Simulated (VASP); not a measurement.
Level of theory: PBE GGA with D3 dispersion (Becke-Johnson damping), VASP's PBE PAW potentials (set 64) (plane waves; VASP).

The input files of a VASP run:

INCAR:
```
SYSTEM = SnS2 monolayer
PREC = Accurate
ENCUT = 400
EDIFF = 1E-6
NELM = 100
ALGO = Normal
LREAL = .FALSE.
LASPH = .TRUE.
ISMEAR = 0
SIGMA = 0.05
GGA = PE
IVDW = 12
LMAXMIX = 4
LWAVE = .FALSE.
LCHARG = .FALSE.
IBRION = 2
ISIF = 4
NSW = 60
EDIFFG = -0.02
```

**KPOINTS**
```
Automatic mesh
0
Gamma
6 6 1
0 0 0
```

POSCAR:
```
SnS2 monolayer
1.0
  3.6669254123   0.0000000000   0.0000000000
 -1.8334627062   3.1756508564   0.0000000000
  0.0000000000   0.0000000000  18.7754687444
S Sn
2 1
Cart
  1.8334645396   1.0585492269   7.9048613297
 -0.0000018335   2.1171016295  10.8706074147
  0.0000000000   0.0000000000   9.3877343722
```

POTCAR, in this order: S Sn_d (PBE.64 set). Program: vasp_std.

The cell holds a wide vacuum, so values per volume refer to the whole cell.

**Question.** What does the run give for the energy per atom (σ→0), dispersion energy?

**Answer.** 
```yaml
energy per atom (σ→0): -4.633 eV/atom
dispersion_energy: -0.696 eV
```

### OSZICAR
```
...
DAV:  10    -0.132019224394E+02   -0.40306E-04   -0.52905E-04   363   0.254E-01    0.941E-02
DAV:  11    -0.132019977782E+02   -0.75339E-04   -0.14129E-04   292   0.810E-02    0.256E-02
DAV:  12    -0.132020183579E+02   -0.20580E-04   -0.81447E-06   363   0.259E-02    0.211E-02
DAV:  13    -0.132020713973E+02   -0.53039E-04   -0.13330E-05   291   0.267E-02    0.985E-03
DAV:  14    -0.132020824414E+02   -0.11044E-04   -0.10400E-06   292   0.861E-03    0.515E-03
DAV:  15    -0.132021286660E+02   -0.46225E-04   -0.11367E-05   255   0.182E-02    0.129E-02
DAV:  16    -0.132021283483E+02    0.31779E-06   -0.70221E-07   264   0.850E-03
   1 F= -.13898246E+02 E0= -.13898246E+02  d E =-.138982E+02
```

The cell is a sheet with vacuum, built from a generated structure.
